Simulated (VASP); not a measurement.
Computed with AM05 GGA, VASP's PBE PAW potentials (set 64) (plane waves; VASP).

VASP input:

KPOINTS:
```
k-points along high-symmetry lines
15
Line-mode
Reciprocal
  0.000000   0.000000   0.000000 ! GAMMA
  0.500000  -0.500000   0.500000 ! H

  0.500000  -0.500000   0.500000 ! H
  0.000000  -0.000000   0.500000 ! N

  0.000000  -0.000000   0.500000 ! N
  0.000000   0.000000   0.000000 ! GAMMA

  0.000000   0.000000   0.000000 ! GAMMA
  0.250000   0.250000   0.250000 ! P

  0.250000   0.250000   0.250000 ! P
  0.500000  -0.500000   0.500000 ! H

  0.250000   0.250000   0.250000 ! P
  0.000000  -0.000000   0.500000 ! N
```

File POSCAR:
```
Eu
1
   -2.1745512682     2.1745512682     2.1745512682
    2.1745512682    -2.1745512682     2.1745512682
    2.1745512682     2.1745512682    -2.1745512682
Eu
1
Direct
  0.0000000000   0.0000000000   0.0000000000
```

**INCAR**
```
! general
SYSTEM  = Eu
PREC    = Accurate
ENCUT   = 520
LREAL   = .False.   ! projection in real space or not
LASPH   = .True.   ! aspherical one-centre terms
ICHARG  = 11

! electronic loop
EDIFF   = 1E-7   ! SCF stop (eV)
NELM    = 100
ALGO    = Normal
LMAXMIX = 6   ! l cut-off of mixed one-centre charges

! smearing
ISMEAR  = 0   ! Gaussian
SIGMA   = 0.05   ! width (eV)

! functional
GGA     = AM

! output
LWAVE   = .False.
LCHARG  = .False.
LORBIT  = 11
```

POTCAR, in this order: Eu_2 (PBE.64 set). Program: vasp_std. Read from the step before: CHGCAR.

The run wrote:

OSZICAR:
```
       N       E                     dE             d eps       ncg     rms          rms(c)
DAV:   1     0.100500977225E+02    0.10050E+02   -0.39211E+03  1496   0.830E+02
DAV:   2    -0.212493332504E+01   -0.12175E+02   -0.11661E+02  2112   0.107E+02
DAV:   3    -0.234966923030E+01   -0.22474E+00   -0.22205E+00  1880   0.102E+01
DAV:   4    -0.235183689612E+01   -0.21677E-02   -0.21644E-02  2368   0.125E+00
DAV:   5    -0.235184266200E+01   -0.57659E-05   -0.57656E-05  1920   0.568E-02
DAV:   6    -0.235184269044E+01   -0.28437E-07   -0.28429E-07  2344   0.357E-03
   1 F= -.23518427E+01 E0= -.23513235E+01  d E =-.103843E-02
```

**OUTCAR**
```
 val. band max:        1.9397130689   @ k =   0.2857  -0.2857   0.5000

 cond. band min:       2.0849593203   @ k =   0.3214   0.0357   0.3214



 k-point     1 :       0.0000    0.0000    0.0000
  band No.  band energies     occupation
      1     -16.5540      2.00000
      2     -16.5540      2.00000
      3     -16.5540      2.00000
      4      -2.0020      2.00000
      5       4.5440      0.00000
      6       4.5440      0.00000
      7       4.5440      0.00000
      8       6.3780      0.00000

 k-point     2 :       0.0357   -0.0357    0.0357
  band No.  band energies     occupation
      1     -16.5645      2.00000
      2     -16.5586      2.00000
      3     -16.5586      2.00000
      4      -1.9387      2.00000
      5       4.5198      0.00000
      6       4.5198      0.00000
      7       4.5759      0.00000
      8       6.2227      0.00000

 k-point     3 :       0.0714   -0.0714    0.0714
  band No.  band energies     occupation
      1     -16.5946      2.00000
      2     -16.5721      2.00000
      3     -16.5721      2.00000
      4      -1.7520      2.00000
      5       4.4583      0.00000
      6       4.4583      0.00000
      7       4.6715      0.00000
      8       5.8174      0.00000

 k-point     4 :       0.1071   -0.1071    0.1071
  band No.  band energies     occupation
      1     -16.6400      2.00000
      2     -16.5942      2.00000
      3     -16.5942      2.00000
      4      -1.4513      2.00000
      5       4.3857      0.00000
      6       4.3857      0.00000
      7       4.8294      0.00000
      8       5.2787      0.00000

 k-point     5 :       0.1429   -0.1429    0.1429
  band No.  band energies     occupation
      1     -16.6949      2.00000
      2     -16.6236      2.00000
      3     -16.6236      2.00000
      4      -1.0523      2.00000
      5       4.3323      0.00000
      6       4.3324      0.00000
      7       4.6925      0.00000
      8       5.0476      0.00000
...
```

The 4f electrons are frozen in the core of the lanthanide potential, so 4f levels and their magnetism are missing. Eu is a metal here: band 5 is filled at some k-points and empty at others, and the printed valence and conduction edges are only the sampled levels next to the Fermi level, not the edges of a gap. The density is held fixed in this step, so its total energy and stress have no physical meaning.

The compound is Eu in the bcc structure. It was relaxed first, which changed the volume by -14 %.
